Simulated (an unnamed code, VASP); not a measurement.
# Cross-check of C213N2 (N-V-N) between VASP and the unnamed code, part 2 of 2

Aim: how closely do two programs agree when they are given the same cell, functional and k mesh? The cell is taken from a series of runs on this material, whose earlier steps may have relaxed, scaled, displaced or heated it; both programs get it as it stands.

VASP 6.6.1 and the unnamed code.

So far: Starting point; the unnamed code: single point, PBE.

## (3) VASP: single point, PBE

Level of this step: PBE, zero-moment start; plane waves and PAW (C, N) (VASP).

The same cell, functional, mesh and smearing now go to VASP, with its own data sets.

Lines of VASP's logs that name or quote its potential files are left out.

INCAR

```
SYSTEM = C213N2
PREC = Accurate
ENCUT = 520
EDIFF = 1E-06
NELM = 200
ISMEAR = -1
SIGMA = 0.01
LREAL = Auto
ALGO = Normal
GGA = PE
NBANDS = 581
ISPIN = 2
MAGMOM = 0 0 0 0 0 0 0 0 0 0 0 0 0 0 0 0 0 0 0 0 0 0 0 0 0 0 0 0 0 0 0 0 0 0 0 0 0 0 0 0 0 0 0 0 0 0 0 0 0 0 0 0 0 0 0 0 0 0 0 0 0 0 0 0 0 0 0 0 0 0 0 0 0 0 0 0 0 0 0 0 0 0 0 0 0 0 0 0 0 0 0 0 0 0 0 0 0 0 0 0 0 0 0 0 0 0 0 0 0 0 0 0 0 0 0 0 0 0 0 0 0 0 0 0 0 0 0 0 0 0 0 0 0 0 0 0 0 0 0 0 0 0 0 0 0 0 0 0 0 0 0 0 0 0 0 0 0 0 0 0 0 0 0 0 0 0 0 0 0 0 0 0 0 0 0 0 0 0 0 0 0 0 0 0 0 0 0 0 0 0 0 0 0 0 0 0 0 0 0 0 0 0 0 0 0 0 0 0 0 0 0 0 0 0 0
LORBIT = 11
LWAVE = .FALSE.
LCHARG = .FALSE.
ISIF = 2
NUPDOWN = 0
LASPH = .TRUE.
GGA_COMPAT = .FALSE.
SYMPREC = 1E-04
```

POSCAR

```
C213N2
1.0
   10.7146870143      0.0000000000      0.0000000000
    0.0000000000     10.7146870143      0.0000000000
    0.0000000000      0.0000000000     10.7146870143
C N
213 2
Direct
    0.9999896151      0.9997906992      0.9999878342
    0.9997601196      0.1662147931      0.1664110882
[... 9 atom lines left out ...]
    0.1656980877      0.1655931812      0.3328130304
[... 3 atom lines left out ...]
    0.2505952882      0.2504652948      0.4128397014
[... 10 atom lines left out ...]
    0.1656979710      0.3326165518      0.1657898974
[... 3 atom lines left out ...]
    0.2505931071      0.4126436584      0.2506630925
[... 3 atom lines left out ...]
    0.1687785070      0.3351434540      0.4982136716
    0.1687762664      0.4980145629      0.3353426944
    0.0835957158      0.4165774726      0.4167769567
[... 1 atom line left out ...]
    0.2505926167      0.4205162655      0.5828938319
    0.2505903939      0.5826942005      0.4207166912
[... 3 atom lines left out ...]
    0.1656952077      0.5005409172      0.6677643299
[... 14 atom lines left out ...]
    0.1656953244      0.6675647272      0.5007413088
[... 14 atom lines left out ...]
    0.3329812429      0.1652163655      0.1654136029
[... 3 atom lines left out ...]
    0.4132338395      0.2496995785      0.2498942058
[... 3 atom lines left out ...]
    0.3341881858      0.1684427786      0.4979997384
[... 1 atom line left out ...]
    0.4988159456      0.1677342891      0.3337229862
    0.4167696659      0.0836831147      0.4164134418
    0.4172965890      0.2534189417      0.5799339394
[... 1 atom line left out ...]
    0.5831614582      0.2512736171      0.4165560884
[... 3 atom lines left out ...]
    0.5003118122      0.1670122022      0.6663402240
[... 5 atom lines left out ...]
    0.3341865716      0.4978022151      0.1686408120
    0.4988162056      0.3335288806      0.1679305539
[... 1 atom line left out ...]
    0.4167698399      0.4162177927      0.0838796430
    0.4172955276      0.5797374678      0.2536164833
    0.5831626061      0.4163630215      0.2514668068
[... 1 atom line left out ...]
    0.5087057566      0.3295656033      0.5037889291
    0.5087067445      0.5035951400      0.3297610833
    0.4132311081      0.5834578296      0.5836549642
    0.5831598772      0.4167934552      0.5820767676
    0.5831603002      0.5818838318      0.4169884315
    0.3341864108      0.3353529356      0.6649127337
[... 2 atom lines left out ...]
    0.4988140280      0.4996285363      0.6656188339
    0.4167686987      0.4169389938      0.7496706555
[... 5 atom lines left out ...]
    0.5003092365      0.6661432515      0.1672101336
[... 5 atom lines left out ...]
    0.3341845412      0.6647137722      0.3355519023
[... 1 atom line left out ...]
    0.4988136557      0.6654217067      0.4998250211
[... 1 atom line left out ...]
    0.4167676427      0.7494735380      0.4171369996
[... 20 atom lines left out ...]
    0.6676477054      0.1659707191      0.4998990019
[... 15 atom lines left out ...]
    0.6676468300      0.4997041724      0.1661667850
[... 6 atom lines left out ...]
    0.6673482666      0.3331323449      0.3333268264
    0.6673464029      0.5000237175      0.5002192762
[... 2 atom lines left out ...]
    0.7502988114      0.4165779124      0.4167728060
[... 3 atom lines left out ...]
    0.6676471355      0.3334505201      0.6673809823
[... 15 atom lines left out ...]
    0.6676457970      0.6671858361      0.3336477074
[... 15 atom lines left out ...]
    0.3272636793      0.3259914337      0.3261889460
    0.3272638072      0.5071653263      0.5073664727
```

KPOINTS

```
Automatic mesh
0
Gamma
1 1 1
0 0 0
```

The projector-augmented-wave data sets are C and N (PBE family, release 64).

Command:

```bash
$ export OMP_NUM_THREADS=3
$ mpirun -np 1 vasp_gam
```

The log of the run:

```text
[banner, memory and clock lines left out]
running    1 mpi-ranks, on    1 nodes
[...]
Offloading initialized ...    1 GPUs detected
[...]
LDA part: xc-table for (Slater+PW92), standard interpolation
 POSCAR, INCAR and KPOINTS ok, starting setup
[...]
WARNING: random wavefunctions but no delay for mixing, default for NELMDL
 entering main loop
       N       E                     dE             d eps       ncg     rms          rms(c)
DAV:   1     0.618109467374E+04    0.61811E+04   -0.52569E+05  2324   0.155E+03
DAV:   2    -0.141780186083E+04   -0.75989E+04   -0.71174E+04  3062   0.354E+02
DAV:   3    -0.199994843682E+04   -0.58215E+03   -0.57554E+03  2920   0.933E+01
DAV:   4    -0.201404180548E+04   -0.14093E+02   -0.14029E+02  2928   0.158E+01
[...]
DAV:  13    -0.194646065634E+04   -0.71426E-04   -0.92717E-05  2904   0.157E-02    0.113E-02
DAV:  14    -0.194646065601E+04    0.33274E-06   -0.16825E-05  2864   0.579E-03    0.638E-03
DAV:  15    -0.194646065550E+04    0.50896E-06   -0.18023E-06  1992   0.196E-03
   1 F= -.19464607E+04 E0= -.19464607E+04  d E =-.110810E-11  mag=     0.0000
```

From OUTCAR (step 3):

```text
 magnetization (x)
# of ion       s       p       d       tot
------------------------------------------
    1        0.000  -0.000   0.000  -0.000
    2       -0.000  -0.000   0.000  -0.000
    3       -0.000  -0.000   0.000  -0.000
    4       -0.000  -0.000   0.000  -0.000
    5       -0.000   0.000   0.000   0.000
    6       -0.000   0.000   0.000   0.000
[...]
213       -0.000  -0.000   0.000  -0.000
  214        0.000  -0.000   0.000  -0.000
  215        0.000  -0.000   0.000  -0.000
--------------------------------------------------
tot         -0.000  -0.000   0.000  -0.000
```

The run ends at a pressure of 0.51 GPa, with forces up to 0.69 eV/Å.

## (4) Comparison

Known differences besides the potentials themselves: the cutoff is 420 eV in the unnamed code and 520 eV in VASP (PREC = Accurate, projectors in real space). Total energies have different zeros and are not compared.

Forces on 8 of the 215 atoms, those with the largest forces and the largest differences (eV/Å; atoms numbered as in POSCAR):

```tsv
atom	unnamed code x, y, z	VASP x, y, z
C16	-0.045, -0.001, -0.122	-0.043, 0.003, -0.097
C86	-0.300, 0.111, -0.111	-0.300, 0.103, -0.103
C92	0.141, 0.053, -0.053	0.140, 0.055, -0.055
C102	-0.300, -0.111, 0.111	-0.300, -0.103, 0.103
C105	0.396, 0.398, -0.398	0.376, 0.412, -0.412
C106	0.396, -0.398, 0.398	0.376, -0.412, 0.412
N214	-0.190, 0.006, 0.006	-0.191, 0.005, 0.005
N215	-0.190, -0.006, -0.006	-0.191, -0.005, -0.005
```

The forces differ by 4.1 meV/Å r.m.s., which is 8.6 % of the r.m.s. force of 0.048 eV/Å (both taken over all components).

## (5) What came out

```json
{
  "r.m.s. force difference (single point, PBE)": "4.1 meV/Å"
}
```

In words: The r.m.s. force difference is 4.1 meV/Å (single point, PBE), within the 12 meV/Å picked in this series as the mark of a large difference. VASP runs on this material, other cells and data sets included, that failed, so that no pair exists: single point, PBE (crashed). Such differences can come from data sets, numerical settings and the points named under the comparisons, not from the functional's error against experiment.

[Lines on the potential files, build, host, timing and source positions are cut from VASP's logs without a mark.]

[Logs are printed without paths, hosts, clocks, repeated set-up lines and the standing remarks that a program may print on its own settings, such as how far it seeks lower states.]

[Hosts, paths, dates, database ids (printed as entryN), source tags and the programs' standing remarks are cut or masked in the printed files.]

[VASP runs that did not converge can be left out without a line of their own.]
